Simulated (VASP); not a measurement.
Method: LDA (Ceperley-Alder, Perdew-Zunger), VASP's LDA PAW potentials (set 64) (plane waves; VASP).

The input files of a VASP run:

KPOINTS:
```
Automatic mesh
0
Gamma
8 8 8
0 0 0
```

INCAR:
```
# general
SYSTEM  = LaTl
PREC    = Accurate
ENCUT   = 300
LREAL   = .FALSE.
LASPH   = .TRUE.

# electronic loop
EDIFF   = 1E-6
NELM    = 100
ALGO    = Normal
LMAXMIX = 6

# smearing
ISMEAR  = 0
SIGMA   = 0.1

# ions
ISIF    = 2

# output
LWAVE   = .FALSE.
LCHARG  = .FALSE.
```

File POSCAR:
```
LaTl
1
    3.9723800000     0.0000000000     0.0000000000
    0.0000000000     3.9723800000     0.0000000000
    0.0000000000     0.0000000000     3.9723800000
La Tl
1 1
Direct
  0.0000000000   0.0000000000   0.0000000000
  0.5000000000   0.5000000000   0.5000000000
```

POTCAR, in this order: La Tl_d (LDA.64 set). Program: vasp_std.

The run wrote:

### OSZICAR
```
       N       E                     dE             d eps       ncg     rms          rms(c)
DAV:   1     0.193007239054E+03    0.19301E+03   -0.72006E+03  1128   0.138E+03
DAV:   2     0.576552629087E+01   -0.18724E+03   -0.18430E+03  1800   0.277E+02
DAV:   3    -0.901910551112E+01   -0.14785E+02   -0.14012E+02  1696   0.114E+02
DAV:   4    -0.957463615687E+01   -0.55553E+00   -0.54595E+00  2032   0.150E+01
DAV:   5    -0.959986317631E+01   -0.25227E-01   -0.25212E-01  1384   0.304E+00    0.331E+00
DAV:   6    -0.945975584407E+01    0.14011E+00   -0.47355E-01  1672   0.513E+00    0.223E+00
DAV:   7    -0.943981809652E+01    0.19938E-01   -0.45865E-02  1640   0.168E+00    0.116E+00
DAV:   8    -0.943492935651E+01    0.48887E-02   -0.57474E-03  1792   0.493E-01    0.943E-02
DAV:   9    -0.943484919244E+01    0.80164E-04   -0.47708E-04  1864   0.195E-01    0.189E-02
DAV:  10    -0.943485196426E+01   -0.27718E-05   -0.29239E-05  1632   0.445E-02    0.114E-02
DAV:  11    -0.943485250340E+01   -0.53914E-06   -0.27596E-06  1288   0.180E-02
   1 F= -.94348525E+01 E0= -.94308127E+01  d E =-.807961E-02
```

File OUTCAR:
```
------------------------ aborting loop because EDIFF is reached ----------------------------------------
  FORCE on cell =-STRESS in cart. coord.  units (eV):
  Direction    XX          YY          ZZ          XY          YZ          ZX
  --------------------------------------------------------------------------------------
  Total       -1.5590932     -1.5590932     -1.5590932      0.0000000      0.0000000      0.0000000
  in kB      -39.8501819    -39.8501819    -39.8501819      0.0000000      0.0000000      0.0000000
  external PRESSURE =     -39.8501819 kB  Pullay stress =       0.0000000 kB
  volume of cell :       62.68
      direct lattice vectors                 reciprocal lattice vectors
     3.972380000  0.000000000  0.000000000     0.251738253  0.000000000  0.000000000
     0.000000000  3.972380000  0.000000000     0.000000000  0.251738253  0.000000000
     0.000000000  0.000000000  3.972380000     0.000000000  0.000000000  0.251738253
 POSITION                                       TOTAL-FORCE (eV/Angst)
 -----------------------------------------------------------------------------------
      0.00000      0.00000      0.00000         0.000000      0.000000      0.000000
      1.98619      1.98619      1.98619         0.000000      0.000000      0.000000
 -----------------------------------------------------------------------------------
    total drift:                                0.000000      0.000000     -0.000000
  FREE ENERGIE OF THE ION-ELECTRON SYSTEM (eV)
  ---------------------------------------------------
  free  energy   TOTEN  =        -9.4348525034 eV

  energy  without entropy=       -9.4267728969  energy(sigma->0) =       -9.43081270
```
(Selected blocks of OUTCAR.)

**OUTCAR**
```
 val. band max:        7.5585011028   @ k =   0.5000   0.0000   0.0000

 cond. band min:       7.6059709047   @ k =   0.3750   0.1250   0.0000


 Fermi energy:         7.5689807010

 k-point     1 :       0.0000    0.0000    0.0000
  band No.  band energies     occupation
      1     -25.3328      2.00000
      2      -8.8594      2.00000
      3      -8.8594      2.00000
      4      -8.8594      2.00000
      5      -3.7761      2.00000
      6      -3.7761      2.00000
      7      -3.6462      2.00000
      8      -3.6462      2.00000
      9      -3.6462      2.00000
     10      -0.3542      2.00000
     11       7.3269      1.99938
     12       7.3269      1.99938
     13       8.8047      0.00000
     14       8.8047      0.00000
     15       8.8047      0.00000
     16       9.0410      0.00000

 k-point     2 :       0.1250    0.0000    0.0000
  band No.  band energies     occupation
      1     -25.3276      2.00000
      2      -8.9465      2.00000
      3      -8.8557      2.00000
      4      -8.8557      2.00000
      5      -3.7724      2.00000
      6      -3.7450      2.00000
      7      -3.6445      2.00000
      8      -3.6445      2.00000
      9      -3.6445      2.00000
     10      -0.1579      2.00000
     11       7.2557      1.99999
     12       7.3563      1.99736
     13       8.6397      0.00000
     14       8.7620      0.00000
     15       8.7620      0.00000
     16       9.0271      0.00000

 k-point     3 :       0.2500    0.0000    0.0000
  band No.  band energies     occupation
      1     -25.3150      2.00000
      2      -9.1474      2.00000
      3      -8.8466      2.00000
      4      -8.8466      2.00000
      5      -3.7634      2.00000
      6      -3.6698      2.00000
      7      -3.6405      2.00000
      8      -3.6401      2.00000
      9      -3.6401      2.00000
     10       0.3747      2.00000
     11       6.3977      2.00000
     12       7.4329      1.94571
     13       8.5724      0.00000
...
```

At this cut-off the stress carries a Pulay error, which pulls relaxed volumes low. Unless said otherwise, spin-orbit coupling is left out, though it shifts the bands of the heavy elements here.

The structure comes from a computed database's LaTl entry (Pm-3m); how it stands against other phases isn't given here. The cell was not relaxed at this level. The run gives a metal: the "val. band max" and "cond. band min" lines are only the levels nearest the Fermi energy on this k-mesh, not the edges of a gap. The run is one of a series of settings (GGA removed, POTCAR La Tl_d (LDA.64 set) against the base run), some of them coarse on purpose.
